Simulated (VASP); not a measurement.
# V on the Fe site in Fe, part 2 of 2

Aim: the formation energy and local structure of V on the Fe site in Fe.

VASP 6.6.1, plane waves and PAW; the level of theory is named at each step.

Still holding for the runs below: The magnetic state follows from one typed start and may not be the lowest.

So far. Step 5 (Reference V): The run ended after 3 ionic steps, 0.048 eV below its first step, once forces and stress met EDIFFG = -0.02. Step 5 (Reference V): Energy at zero smearing: -9.60024 eV.

## Step 6: The defect cell

This step: PBEsol, spin-polarised from a ferromagnetic start; plane waves and PAW (V, Fe) (VASP 6.6.1).

System of this step: VFe53. The cell holds 54 atoms: 1 V and 53 Fe. Cell: a = 8.347 Å, b = 8.347 Å, c = 8.347 Å, α = 90.0°, β = 90.0°, γ = 90.0°. It derives from Fe. Nearest the centre at fractional (0.000, 0.000, 0.000): V1 at 0.00 Å, Fe6 at 2.41 Å, Fe12 at 2.41 Å, Fe29 at 2.41 Å, Fe52 at 2.41 Å, Fe42 at 2.41 Å, Fe38 at 2.41 Å, Fe34 at 2.41 Å.

The host is treated as a metal, since its gap is under 0.3 eV or closed. The run keeps 48 symmetry operations, which cuts the number of k-points but bars distortions that break them. The atoms relax at the host's fixed cell.

The input, INCAR:

```
SYSTEM = VFe53
PREC = Normal
ENCUT = 300
EDIFF = 1E-05
NELM = 120
ISMEAR = 1
SIGMA = 0.2
LREAL = Auto
ALGO = Fast
GGA = PS
ISPIN = 2
MAGMOM = 2 3 3 3 3 3 3 3 3 3 3 3 3 3 3 3 3 3 3 3 3 3 3 3 3 3 3 3 3 3 3 3 3 3 3 3 3 3 3 3 3 3 3 3 3 3 3 3 3 3 3 3 3 3
NBANDS = 356
LASPH = .TRUE.
LMAXMIX = 4
LORBIT = 11
LWAVE = .FALSE.
LCHARG = .TRUE.
KPAR = 4
NCORE = 2
IBRION = 2
NSW = 50
ISIF = 2
EDIFFG = -0.03
POTIM = 0.4
MAXMIX = 40
ISYM = 2
```

The input, POSCAR:

```
VFe53
1.0
    8.3471355888      0.0000000000      0.0000000000
    0.0000000000      8.3471355888      0.0000000000
    0.0000000000      0.0000000000      8.3471355888
V Fe
1 53
Direct
    0.0000000000      0.0000000000      0.0000000000
    0.3333333300      0.0000000000      0.0000000000
    0.6666666700      0.0000000000      0.0000000000
    0.0000000000      0.3333333300      0.0000000000
    0.0000000000      0.0000000000      0.3333333300
    0.1666666700      0.1666666700      0.1666666700
    0.3333333300      0.3333333300      0.0000000000
    0.3333333300      0.0000000000      0.3333333300
    0.5000000000      0.1666666700      0.1666666700
    0.6666666700      0.3333333300      0.0000000000
    0.6666666700      0.0000000000      0.3333333300
    0.8333333300      0.1666666700      0.1666666700
    0.0000000000      0.6666666700      0.0000000000
    0.0000000000      0.3333333300      0.3333333300
    0.1666666700      0.5000000000      0.1666666700
    0.3333333300      0.6666666700      0.0000000000
    0.0000000000      0.0000000000      0.6666666700
    0.1666666700      0.1666666700      0.5000000000
    0.3333333300      0.3333333300      0.3333333300
    0.5000000000      0.5000000000      0.1666666700
    0.6666666700      0.6666666700      0.0000000000
    0.3333333300      0.0000000000      0.6666666700
    0.5000000000      0.1666666700      0.5000000000
    0.6666666700      0.3333333300      0.3333333300
    0.8333333300      0.5000000000      0.1666666700
    0.6666666700      0.0000000000      0.6666666700
    0.8333333300      0.1666666700      0.5000000000
    0.0000000000      0.6666666700      0.3333333300
    0.1666666700      0.8333333300      0.1666666700
    0.0000000000      0.3333333300      0.6666666700
    0.1666666700      0.5000000000      0.5000000000
    0.3333333300      0.6666666700      0.3333333300
    0.5000000000      0.8333333300      0.1666666700
    0.1666666700      0.1666666700      0.8333333300
    0.3333333300      0.3333333300      0.6666666700
    0.5000000000      0.5000000000      0.5000000000
    0.6666666700      0.6666666700      0.3333333300
    0.8333333300      0.8333333300      0.1666666700
    0.5000000000      0.1666666700      0.8333333300
    0.6666666700      0.3333333300      0.6666666700
    0.8333333300      0.5000000000      0.5000000000
    0.8333333300      0.1666666700      0.8333333300
    0.0000000000      0.6666666700      0.6666666700
    0.1666666700      0.8333333300      0.5000000000
    0.1666666700      0.5000000000      0.8333333300
    0.3333333300      0.6666666700      0.6666666700
    0.5000000000      0.8333333300      0.5000000000
    0.5000000000      0.5000000000      0.8333333300
    0.6666666700      0.6666666700      0.6666666700
    0.8333333300      0.8333333300      0.5000000000
    0.8333333300      0.5000000000      0.8333333300
    0.1666666700      0.8333333300      0.8333333300
    0.5000000000      0.8333333300      0.8333333300
    0.8333333300      0.8333333300      0.8333333300
```

The input, KPOINTS:

```
Automatic mesh
0
Monkhorst-Pack
4 4 4
0 0 0
```

PAW data sets: V and Fe (PBE family, release 64).

Launch:

```sh
mpirun -np 8 vasp_std
```

Elapsed: 4.7 min, on 8 MPI ranks of AMD EPYC 7R43, shared host; peak memory 3.2 GiB.

Relaxation path:

| step | energy less that of the first step (eV) | largest force (eV/Å) |
| --- | --- | --- |
| 1 | 0.0000 | 0.0890 |
| 2 | -0.0034 | 0.0331 |
| 3 | -0.0040 | 0.0221 |

This step gave:

* electronic cycles: 34
* electrons: 429
* free energy (TOTEN): -483.4642 eV
* energy at zero smearing: -483.4774 eV
* Fermi energy: 6.329 eV
* moment of the cell, from the last line of the log: 111.0 μB

Spin moment in the PAW sphere by element, in μB:

| element | atoms | mean | spread (r.m.s.) | least | largest |
| --- | --- | --- | --- | --- | --- |
| V | 1 | -1.11 | 0.00 | -1.11 | -1.11 |
| Fe | 53 | 2.10 | 0.04 | 2.03 | 2.17 |

The atoms nearest the centre:

| atom | distance (Å) | spin moment in the PAW sphere (μB) |
| --- | --- | --- |
| V1 | 0.00 | -1.11 |
| Fe6 | 2.41 | 2.03 |
| Fe12 | 2.41 | 2.03 |
| Fe29 | 2.41 | 2.03 |
| Fe52 | 2.41 | 2.03 |
| Fe42 | 2.41 | 2.03 |
| Fe38 | 2.41 | 2.03 |
| Fe34 | 2.41 | 2.03 |
| Fe54 | 2.41 | 2.03 |
| Fe17 | 2.79 | 2.09 |
| Fe13 | 2.79 | 2.09 |
| Fe2 | 2.79 | 2.09 |
| Fe4 | 2.79 | 2.09 |
| Fe5 | 2.79 | 2.09 |

Spin density in the ac plane at fractional y = 0.000, through the centre, with atoms of V and Fe within 0.45 Å of it.

Values in e/Å³, 12 rows by 16 columns, each cell a mean:
```
-0.4 -0.1  0.0  0.0  0.5  1.5  0.6  0.0  0.0  0.3  1.4  1.0  0.1  0.0 -0.1 -0.3
 0.0  0.0  0.0  0.0  0.0  0.0  0.0  0.0  0.0  0.0  0.0  0.0  0.0  0.0  0.0  0.0
 0.2  0.0  0.0  0.0  0.1  0.2  0.1  0.0  0.0  0.0  0.2  0.1  0.0  0.0  0.0  0.1
 2.1  0.5  0.0  0.0  0.9  2.3  1.0  0.1  0.0  0.4  2.1  1.6  0.2  0.0  0.2  1.5
 1.4  0.3  0.0  0.0  0.5  1.6  0.6  0.0  0.0  0.3  1.4  1.0  0.1  0.0  0.1  1.0
 0.0  0.0  0.0  0.0  0.0  0.0  0.0  0.0  0.0  0.0  0.0  0.0  0.0  0.0  0.0  0.0
 0.2  0.0  0.0  0.0  0.0  0.2  0.1  0.0  0.0  0.0  0.2  0.1  0.0  0.0  0.0  0.1
 2.1  0.5  0.0  0.0  0.9  2.3  1.0  0.1  0.0  0.4  2.1  1.6  0.2  0.0  0.2  1.5
 1.4  0.3  0.0  0.0  0.5  1.6  0.6  0.0  0.0  0.3  1.4  1.0  0.1  0.0  0.1  0.9
 0.0  0.0  0.0  0.0  0.0  0.0  0.0  0.0  0.0  0.0  0.0  0.0  0.0  0.0  0.0  0.0
-0.1 -0.1  0.0  0.0  0.0  0.2  0.1  0.0  0.0  0.0  0.2  0.1  0.0  0.0  0.0 -0.1
-0.5 -0.2  0.0  0.0  0.9  2.3  1.0  0.1  0.0  0.4  2.1  1.5  0.2  0.0 -0.1 -0.4
```
Columns run along a (8.3 Å), rows up along c (8.3 Å). Atoms in or near the plane, at fractional coordinates: V at (0.00, 0.00), Fe at (0.33, 0.00), Fe at (0.67, 0.00), Fe at (0.00, 0.33), Fe at (0.33, 0.33), Fe at (0.67, 0.33), Fe at (0.00, 0.67), Fe at (0.33, 0.67), Fe at (0.67, 0.67).

Valence density in the ac plane at fractional y = 0.000, through the centre, with atoms of V and Fe within 0.45 Å of it. It is the smooth field of the valence electrons, not physical close to the nuclei.

Values in e/Å³, 12 rows by 16 columns, each cell a mean:
```
1.1 0.5 0.3 0.3 1.4 3.6 1.6 0.3 0.3 0.8 3.3 2.5 0.5 0.3 0.3 0.9
0.3 0.3 0.3 0.3 0.3 0.3 0.3 0.3 0.3 0.3 0.3 0.3 0.3 0.3 0.3 0.3
0.6 0.4 0.3 0.3 0.4 0.6 0.4 0.3 0.3 0.3 0.6 0.5 0.3 0.3 0.3 0.5
5.0 1.2 0.3 0.4 2.1 5.5 2.3 0.4 0.3 1.1 4.9 3.7 0.6 0.3 0.6 3.5
3.4 0.9 0.3 0.3 1.5 3.6 1.6 0.3 0.3 0.8 3.2 2.5 0.5 0.3 0.5 2.4
0.3 0.3 0.3 0.3 0.3 0.3 0.3 0.3 0.3 0.3 0.3 0.3 0.3 0.3 0.3 0.3
0.6 0.4 0.3 0.3 0.4 0.6 0.4 0.3 0.3 0.3 0.6 0.5 0.3 0.3 0.3 0.5
5.1 1.3 0.3 0.4 2.1 5.5 2.3 0.4 0.3 1.1 4.9 3.7 0.6 0.3 0.6 3.6
3.3 0.9 0.3 0.3 1.5 3.6 1.6 0.3 0.3 0.8 3.3 2.5 0.5 0.3 0.5 2.3
0.3 0.3 0.3 0.3 0.3 0.3 0.3 0.3 0.3 0.3 0.3 0.3 0.3 0.3 0.3 0.3
0.4 0.3 0.3 0.3 0.4 0.6 0.4 0.3 0.3 0.3 0.6 0.5 0.3 0.3 0.3 0.3
1.5 0.6 0.3 0.4 2.1 5.5 2.4 0.4 0.3 1.1 4.9 3.7 0.6 0.3 0.4 1.2
```
Columns run along a (8.3 Å), rows up along c (8.3 Å). Atoms in or near the plane, at fractional coordinates: V at (0.00, 0.00), Fe at (0.33, 0.00), Fe at (0.67, 0.00), Fe at (0.00, 0.33), Fe at (0.33, 0.33), Fe at (0.67, 0.33), Fe at (0.00, 0.67), Fe at (0.33, 0.67), Fe at (0.67, 0.67).

The run ended after 3 ionic steps, 0.004 eV below its first step, once the forces on the free atoms met EDIFFG = -0.03.

The 8 first neighbours (Fe) lie 2.41 Å from the site in the perfect crystal and 2.41 Å on average from the atom on it after the relaxation (+0.2 %).

## Step 7: Putting the energies together

This step: point defect, PBEsol; plane waves and PAW (VASP 6.6.1).

No new run; the numbers come from the runs before.

Numbers from this step:

- formation energy of the neutral defect: -0.6729 eV

Formation energy:

| formation energy (eV) | largest move (Å) |
| --- | --- |
| -0.6729 | 0.005511 |

E_f is E(defect cell) less E(perfect cell), corrected for the atoms exchanged with their references.

References, in eV an atom: V -9.600 (crystal Im-3m) and Fe -8.928 (the host). They were run at the supercell's cutoff and functional, without U, and count both elements from their own phases.

## Step 8: Results

| Property | Result |
| --- | --- |
| formation energy at charge 0 | -0.673 eV |

V on the Fe site costs -0.67 eV, with every exchanged atom at the energy of its element. The 8 first neighbours (Fe) lie 2.41 Å from the site in the perfect crystal and 2.41 Å on average from the atom on it after the relaxation (+0.2 %). The neutral formation energy is negative against the pure elements. These references then lie outside the range where the host is stable, or the host takes the defect up of itself. With metallic smearing the value can move by tenths of an eV with the k mesh. The supercell of 54 atoms is small, so interactions between images remain.

[Lines on the potential files, build, host, timing and source positions are cut from VASP's logs without a mark.]

[Logs are printed without paths, hosts, clocks, repeated set-up lines and the standing remarks that a program may print on its own settings, such as how far it seeks lower states.]

[Hosts, paths, dates, database ids (printed as entryN), source tags and the programs' standing remarks are cut or masked in the printed files.]

[In band tables of VASP the shares of atoms and orbitals are scaled to a sum of 1 inside the atoms' spheres.]

[Runs that stopped without an error message from VASP are left out.]
